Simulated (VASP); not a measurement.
# B32SbN31 (a cell with a defect) in VASP: notebook, part 2 of 2

VASP 6.6.1.

## (3) Single point, PBEsol, collinear spin

The input, INCAR:

```
SYSTEM = B32SbN31
PREC = Accurate ; ENCUT = 520
EDIFF = 1E-6 ; ISMEAR = -1
SIGMA = 0.05 ; LREAL = Auto
LASPH = .True. ; NELM = 200
ALGO = Normal ; ISIF = 2
LWAVE = .False. ; LCHARG = .True.
ISPIN = 2 ; MAGMOM = 0 0 0 0 0 0 0 0.2 0 0 0 0 0 0 0 0.2 0 0 0 0 0 0 0 0.2 0 0 0 0 0 0 0 0.2 0 0 0 0 0 0 0 0 0 0 0 0 0 0 0 0 0 0 0 0 0 0 0 0 0 0 0 0 0 0 0 0.2
LORBIT = 11 ; GGA = PS
LELF = .True. ; LVHAR = .True.
NBANDS = 170 ; NELECT = 255.0
ISYM = 0 ; GGA_COMPAT = .False.
```

The input, KPOINTS:

```
Automatic mesh
0
Gamma
  1 1 1
  0.25 0.25 0.25
```

The input, POSCAR:

```
B32SbN31
1.0
    7.2115910000      0.0000000000      0.0000000000
    0.0000000000      7.2115910000      0.0000000000
    0.0000000000      0.0000000000      7.2115910000
B N Sb
32 31 1
Direct
    0.0005330000      0.9997700000      0.0002730000
    0.0047780000      0.0040200000      0.4993910000
    0.0047970000      0.4988340000      0.0043340000
    0.0039800000      0.4970170000      0.4999730000
    0.4996020000      0.0040170000      0.0043330000
    0.4978010000      0.0031460000      0.5000290000
    0.4994560000      0.4987510000      0.0022360000
    0.4702350000      0.4694510000      0.4678340000
    0.2501280000      0.2493520000      0.9998750000
    0.2454890000      0.2447100000      0.4990250000
    0.2461080000      0.7505440000      0.0037740000
    0.2472890000      0.7502040000      0.4987090000
    0.7513150000      0.2453730000      0.0037150000
    0.7509630000      0.2464810000      0.4986760000
    0.7510540000      0.7503150000      0.0025930000
    0.7840470000      0.7830720000      0.4696760000
    0.2498660000      0.9996400000      0.2494310000
    0.2449320000      0.0047270000      0.7500090000
    0.2455090000      0.4986480000      0.2451000000
    0.2475550000      0.4979240000      0.7501500000
    0.7513550000      0.0037450000      0.2455850000
    0.7504670000      0.0031440000      0.7519730000
    0.7495380000      0.4969670000      0.2466380000
    0.7851370000      0.4713250000      0.7772090000
    0.0004010000      0.2490760000      0.2494210000
    0.0054860000      0.2441670000      0.7500000000
    0.0045560000      0.7505800000      0.2455350000
    0.0039560000      0.7497140000      0.7519710000
    0.4994220000      0.2447400000      0.2450980000
    0.4986750000      0.2467710000      0.7501090000
    0.4977520000      0.7487380000      0.2466710000
    0.4720570000      0.7842430000      0.7772590000
    0.1253620000      0.1245900000      0.1251550000
    0.1248670000      0.1241270000      0.6249330000
    0.1248810000      0.6241420000      0.1253970000
    0.1257790000      0.6246230000      0.6251910000
    0.6249050000      0.1241290000      0.1253950000
    0.6254170000      0.1249850000      0.6251790000
    0.6253630000      0.6245800000      0.1249400000
    0.3745270000      0.3737450000      0.1238490000
    0.3660470000      0.3652840000      0.6233270000
    0.3744680000      0.8756150000      0.1258110000
    0.3650730000      0.8858440000      0.6262910000
    0.8763880000      0.3736870000      0.1257860000
    0.8866080000      0.3643320000      0.6262270000
    0.8760740000      0.8753040000      0.1252500000
    0.8826380000      0.8818550000      0.6254710000
    0.3741970000      0.1237840000      0.3736850000
    0.3743490000      0.1257020000      0.8761600000
    0.3652070000      0.6232220000      0.3648640000
    0.3682120000      0.6257880000      0.8822000000
    0.8762100000      0.1245860000      0.3742280000
    0.8767580000      0.1240770000      0.8763550000
    0.8812220000      0.6243600000      0.3699500000
    0.8855440000      0.6241030000      0.8844940000
    0.1245770000      0.3733900000      0.3736720000
    0.1264550000      0.3735680000      0.8761570000
    0.1253650000      0.8754550000      0.3742130000
    0.1248390000      0.8760000000      0.8763920000
    0.6240180000      0.3644160000      0.3648340000
    0.6265280000      0.3675980000      0.8820420000
    0.6251640000      0.8802890000      0.3700840000
    0.6248470000      0.8847960000      0.8845240000
    0.6223760000      0.6217230000      0.6262190000
```

Potentials or basis: VASP PAW PBE potentials, release 64 (B, N, Sb).

Run with:

```console
$ cat potpaw_PBE.64/B/POTCAR potpaw_PBE.64/N/POTCAR potpaw_PBE.64/Sb/POTCAR > POTCAR
$ mpirun -np 1 vasp_std > vasp.out
```

OUTCAR:

```text
SYSTEM = B32SbN31
   PREC = Accurate
   ENCUT = 520
   EDIFF = 1E-6
   ISMEAR = -1
   LREAL = Auto
   LASPH = .True.
   NELM = 200
   ISIF = 2
   ISPIN = 2
   LORBIT = 11
   GGA = PS
   NELECT = 255.0
   ISYM = 0

 ion  position               nearest neighbor table
   1  0.001  1.000  0.000-  59 1.55  53 1.55  46 1.56  33 1.56
   2  0.005  0.004  0.499-  34 1.52  47 1.54  52 1.56  58 1.56
   3  0.005  0.499  0.004-  55 1.52  35 1.53  44 1.56  57 1.56
   4  0.004  0.497  0.500-  56 1.54  36 1.56  45 1.57  54 1.58
   5  0.500  0.004  0.004-  63 1.52  37 1.53  42 1.56  49 1.56
   6  0.498  0.003  0.500-  48 1.54  38 1.56  43 1.57  62 1.58
[... 42 lines left out ...]
  49  0.374  0.126  0.876-  30 1.55   9 1.55   5 1.56  18 1.57
  50  0.365  0.623  0.365-  19 1.52   8 1.53  31 1.57  12 1.58  64 2.64
  51  0.368  0.626  0.882-  11 1.53  32 1.56   7 1.58  20 1.59  64 2.60
  52  0.876  0.125  0.374-  14 1.55  25 1.56   2 1.56  21 1.56
  53  0.877  0.124  0.876-  22 1.55   1 1.55  13 1.56  26 1.56
  54  0.881  0.624  0.370-  16 1.52  27 1.56   4 1.58  23 1.59  64 2.63
[... 1494 lines left out ...]
 -----------------------------------------------------------------------------------
    total drift:                               -0.000231     -0.008829      0.000970

  FREE ENERGIE OF THE ION-ELECTRON SYSTEM (eV)
  ---------------------------------------------------
  free  energy   TOTEN  =      -575.3563864810 eV

  energy  without entropy=     -575.3120406565  energy(sigma->0) =     -575.33421357

 total charge

# of ion       s       p       d       tot
------------------------------------------
    1        0.681   1.385   0.000   2.066
    2        0.688   1.403   0.000   2.092
    3        0.690   1.416   0.000   2.106
    4        0.674   1.358   0.000   2.032
    5        0.690   1.417   0.000   2.107
    6        0.674   1.358   0.000   2.032
[... 56 lines left out ...]
   63        1.210   2.769   0.000   3.979
   64        1.201   1.912   0.133   3.246
--------------------------------------------------
tot         60.590 132.412   0.133 193.135

 magnetization (x)

# of ion       s       p       d       tot
------------------------------------------
    1       -0.000   0.000   0.000   0.000
    2        0.001   0.007   0.000   0.008
    3        0.000   0.001   0.000   0.001
    4       -0.000   0.000   0.000   0.000
    5        0.000   0.001   0.000   0.001
    6       -0.000   0.000   0.000   0.000
[... 56 lines left out ...]
   63        0.000   0.003   0.000   0.004
   64        0.001   0.145   0.007   0.153
--------------------------------------------------
tot          0.021   0.509   0.007   0.538
```

Run time: 9.4 min. Hardware: 1 thread of AMD EPYC 9R45 (Zen 5), shared host; peak memory 0.69 GiB.

What came out:

```yaml
Free_energy: -575.3564 eV
Largest_force: 0.501 eV/Å
Net_moment: 0.66 μB per cell
Site_moments: B +0.00, +0.01, -0.00, +0.10, +0.02 (each value once); N +0.00, +0.01, -0.00, +0.02, +0.03 (each value once); Sb +0.15 μB
Valence_electrons_inside_the_program's_atomic_spheres: B 2.07, 2.09, 2.11, 2.03, 2.22, 2.10, 2.08, 2.02, 2.19, 2.12, 2.21 (each value once); N 3.97, 4.04, 4.02, 3.98, 3.95 (each value once); Sb 3.25
```

Forces in eV/Å, atoms in the order of the input:
```
B    0.036  0.036  0.064
B    0.028  0.024 -0.066
B    0.081  0.052  0.099
B    0.005  0.098 -0.004
B    0.054  0.083  0.101
B    0.095  0.008 -0.004
B    0.057  0.052  0.005
B   -0.120 -0.129 -0.265
B    0.054  0.054  0.073
B    0.025  0.025 -0.084
B    0.068 -0.019  0.049
B    0.020  0.077  0.054
B   -0.020  0.068  0.050
B    0.076  0.028  0.057
B    0.045  0.045  0.074
B   -0.079 -0.075 -0.175
B    0.047  0.043  0.050
B    0.081  0.013  0.169
B   -0.010  0.047 -0.018
B    0.047  0.117  0.115
B   -0.064 -0.022  0.090
B    0.063  0.048  0.046
B    0.106  0.129  0.076
B    0.073 -0.286  0.389
B    0.046  0.047  0.049
B    0.013  0.083  0.168
B   -0.023 -0.065  0.094
B    0.046  0.063  0.046
B    0.049 -0.011 -0.017
B    0.120  0.052  0.114
B    0.130  0.104  0.073
B   -0.290  0.083  0.400
N   -0.046 -0.044 -0.052
N   -0.038 -0.044 -0.005
N   -0.030  0.031 -0.083
N   -0.041 -0.062 -0.049
N    0.031 -0.034 -0.083
N   -0.069 -0.039 -0.046
N   -0.062 -0.058 -0.043
N   -0.062 -0.059 -0.025
N    0.026  0.023  0.051
N   -0.064 -0.052 -0.063
N    0.055 -0.190 -0.147
N   -0.053 -0.065 -0.067
N   -0.192  0.058 -0.142
N   -0.030 -0.027 -0.073
N    0.001 -0.005  0.057
N   -0.075 -0.029 -0.029
N   -0.060 -0.057 -0.081
N   -0.005 -0.032  0.032
N   -0.059  0.024 -0.076
N   -0.038 -0.032 -0.034
N   -0.041 -0.048 -0.071
N    0.053 -0.006 -0.143
N   -0.042 -0.072 -0.082
N   -0.028 -0.075 -0.031
N   -0.057 -0.058 -0.080
N   -0.028 -0.041 -0.028
N   -0.049 -0.038 -0.075
N   -0.037  0.000  0.039
N    0.025 -0.071 -0.065
N   -0.008  0.063 -0.155
N   -0.072 -0.045 -0.080
Sb   0.237  0.213 -0.145
```

Caveat: the k points lie up to 0.87 Å⁻¹ apart; the cell carries a net charge on a neutralising background, which shifts energy and pressure; the cell is charged against a uniform background, so pressure and absolute levels hang on convention; the PAW data sets were made with another functional, which shifts forces and pressure a little; spin-orbit coupling is left out, which moves the levels of the heavy elements.

## (4) Single point, PBEsol, collinear spin

The input, INCAR:

```
SYSTEM = B32SbN31
ALGO     = Normal         ! electronic algorithm
EDIFF    = 1E-6           ! SCF threshold, eV
ENCUT    = 520            ! plane-wave cutoff, eV
GGA      = PS             ! functional
GGA_COMPAT= .False.      
ISIF     = 2              ! what is computed and relaxed
ISMEAR   = -1             ! smearing method
ISPIN    = 2              ! spin polarisation
ISYM     = 0            
LASPH    = .True.         ! aspherical terms in the spheres
LCHARG   = .False.        ! write CHGCAR
LORBIT   = 11             ! projections on sites
LREAL    = Auto         
LWAVE    = .False.        ! write WAVECAR
MAGMOM   = 0 0 0 0 0 0 0 0.2 0 0 0 0 0 0 0 0.2 0 0 0 0 0 0 0 0.2 0 0 0 0 0 0 0 0.2 0 0 0 0 0 0 0 0 0 0 0 0 0 0 0 0 0 0 0 0 0 0 0 0 0 0 0 0 0 0 0 0.2 ! initial moments
NBANDS   = 170            ! bands
NELECT   = 257.0        
NELM     = 200            ! most SCF steps
PREC     = Accurate       ! precision mode
SIGMA    = 0.05           ! smearing width, eV
```

KPOINTS is that of step 3.

The input, POSCAR:

```
B32SbN31
1.0
    7.2115910000      0.0000000000      0.0000000000
    0.0000000000      7.2115910000      0.0000000000
    0.0000000000      0.0000000000      7.2115910000
B N Sb
32 31 1
Direct
    0.9995060000      0.9987200000      0.9991230000
    0.0041820000      0.0034190000      0.4982880000
    0.0041770000      0.4978930000      0.0038450000
    0.0021770000      0.4976110000      0.4980260000
    0.4986450000      0.0034120000      0.0038250000
    0.4983710000      0.0013880000      0.4980200000
    0.4983780000      0.4976110000      0.0018080000
    0.4707570000      0.4699730000      0.4704120000
    0.2506750000      0.2498910000      0.9990600000
    0.2462970000      0.2455270000      0.4988290000
    0.2459090000      0.7500800000      0.0035560000
    0.2482440000      0.7511120000      0.4978510000
    0.7508480000      0.2451320000      0.0035730000
    0.7518920000      0.2474500000      0.4978640000
    0.7520920000      0.7512970000      0.0009570000
    0.7803330000      0.7795750000      0.4694030000
    0.2506760000      0.9986380000      0.2503000000
    0.2459050000      0.0031550000      0.7504780000
    0.2462860000      0.4984240000      0.2459210000
    0.2482470000      0.4974420000      0.7515130000
    0.7508600000      0.0031750000      0.2455270000
    0.7520980000      0.0005360000      0.7517160000
    0.7518840000      0.4974490000      0.2478600000
    0.7802930000      0.4690420000      0.7799410000
    0.9994270000      0.2499010000      0.2502990000
    0.0039230000      0.2451430000      0.7504920000
    0.0039230000      0.7500950000      0.2455550000
    0.0013230000      0.7512940000      0.7517160000
    0.4991780000      0.2455430000      0.2459410000
    0.4982250000      0.2474610000      0.7515160000
    0.4982190000      0.7511120000      0.2478740000
    0.4697580000      0.7796410000      0.7800570000
    0.1255540000      0.1247460000      0.1251630000
    0.1255320000      0.1247830000      0.6247500000
    0.1255300000      0.6243540000      0.1251810000
    0.1254890000      0.6247850000      0.6251850000
    0.6251200000      0.1247990000      0.1251880000
    0.6255750000      0.1246440000      0.6251910000
    0.6255770000      0.6247830000      0.1250690000
    0.3743290000      0.3735380000      0.1244180000
    0.3657790000      0.3649670000      0.6240600000
    0.3740190000      0.8758840000      0.1259100000
    0.3655140000      0.8848280000      0.6259980000
    0.8766660000      0.3732300000      0.1258870000
    0.8855720000      0.3647630000      0.6260170000
    0.8766860000      0.8758940000      0.1242540000
    0.8853860000      0.8845860000      0.6240230000
    0.3743280000      0.1240130000      0.3739420000
    0.3740220000      0.1255010000      0.8762910000
    0.3657660000      0.6236560000      0.3653770000
    0.3655190000      0.6255860000      0.8852370000
    0.8766700000      0.1254870000      0.3736380000
    0.8766790000      0.1238500000      0.8763020000
    0.8855810000      0.6255960000      0.3651670000
    0.8853780000      0.6235990000      0.8849940000
    0.1248020000      0.3735450000      0.3739530000
    0.1262690000      0.3732400000      0.8762840000
    0.1262710000      0.8758750000      0.3736480000
    0.1246320000      0.8758900000      0.8762870000
    0.6244520000      0.3649830000      0.3654010000
    0.6264190000      0.3647500000      0.8851790000
    0.6264070000      0.8848010000      0.3651500000
    0.6244340000      0.8846230000      0.8850420000
    0.6258430000      0.6251910000      0.6255480000
```

Run with:

```console
$ cat potpaw_PBE.64/B/POTCAR potpaw_PBE.64/N/POTCAR potpaw_PBE.64/Sb/POTCAR > POTCAR
$ mpirun -np 1 vasp_std > vasp.out
```

It took 23 min on 1 thread of AMD EPYC 7R43 (Zen 3), shared host; peak memory 0.69 GiB.

The run converged. Its results:

- Free energy: -552.6725 eV
- Largest force: 0.365 eV/Å
- Net moment: 0.00 μB per cell
- Valence electrons inside the program's atomic spheres: B 2.09, 2.12, 2.04, 2.22 (each value once); N 3.97, 4.04, 3.96, 3.99, 3.98 (each value once); Sb 3.42

Forces on the atoms (eV/Å):
```
B    0.065  0.064  0.064
B    0.053  0.048  0.098
B    0.053  0.096  0.044
B    0.015  0.040  0.039
B    0.102  0.053  0.052
B    0.045  0.016  0.038
B    0.045  0.037  0.012
B   -0.169 -0.172 -0.178
B    0.082  0.083  0.094
B    0.068  0.065  0.038
B    0.073  0.093  0.114
B    0.103  0.079  0.063
B    0.095  0.074  0.107
B    0.079  0.103  0.062
B    0.043  0.043  0.161
B    0.239  0.232 -0.126
B    0.081  0.098  0.083
B    0.073  0.115  0.095
B    0.069  0.040  0.067
B    0.102  0.063  0.081
B    0.093  0.109  0.075
B    0.041  0.163  0.041
B    0.081  0.062  0.104
B    0.245 -0.131  0.236
B    0.098  0.079  0.082
B    0.112  0.075  0.092
B    0.112  0.090  0.074
B    0.163  0.042  0.038
B    0.044  0.065  0.067
B    0.068  0.100  0.078
B    0.068  0.078  0.101
B   -0.127  0.230  0.228
N   -0.079 -0.072 -0.074
N   -0.095 -0.096 -0.021
N   -0.095 -0.022 -0.095
N   -0.078 -0.058 -0.055
N   -0.024 -0.099 -0.097
N   -0.060 -0.067 -0.056
N   -0.061 -0.057 -0.069
N   -0.088 -0.082 -0.051
N   -0.065 -0.061 -0.026
N   -0.054 -0.074 -0.087
N   -0.035 -0.136 -0.067
N   -0.074 -0.052 -0.082
N   -0.134 -0.037 -0.072
N   -0.071 -0.068 -0.091
N   -0.059 -0.057 -0.072
N   -0.088 -0.053 -0.082
N   -0.055 -0.087 -0.073
N   -0.063 -0.030 -0.060
N   -0.035 -0.067 -0.136
N   -0.074 -0.082 -0.053
N   -0.070 -0.091 -0.068
N   -0.134 -0.070 -0.037
N   -0.060 -0.070 -0.057
N   -0.055 -0.084 -0.086
N   -0.086 -0.053 -0.069
N   -0.086 -0.070 -0.053
N   -0.092 -0.069 -0.067
N   -0.031 -0.059 -0.060
N   -0.080 -0.037 -0.126
N   -0.077 -0.129 -0.040
N   -0.078 -0.060 -0.060
Sb  -0.080 -0.083 -0.082
```

Levels at points of the mesh, in eV from the Fermi level:
Spin up:
```
           k point  band 125  band 126  band 127  band 128  band 129  band 130  band 131  band 132
(0.25, 0.25, 0.25)     -5.69     -3.84     -3.37     -3.37     -0.01      0.38      0.38      1.42
```
Spin down:
```tsv
k point	band 125	band 126	band 127	band 128	band 129	band 130	band 131	band 132
(0.25, 0.25, 0.25)	-5.69	-3.84	-3.37	-3.37	-0.01	0.38	0.38	1.42
```

Caveat: the k points lie up to 0.87 Å⁻¹ apart; the cell carries a net charge on a neutralising background, which shifts energy and pressure; the cell is charged against a uniform background, so pressure and absolute levels hang on convention; the PAW data sets were made with another functional, which shifts forces and pressure a little; spin-orbit coupling is left out, which moves the levels of the heavy elements.
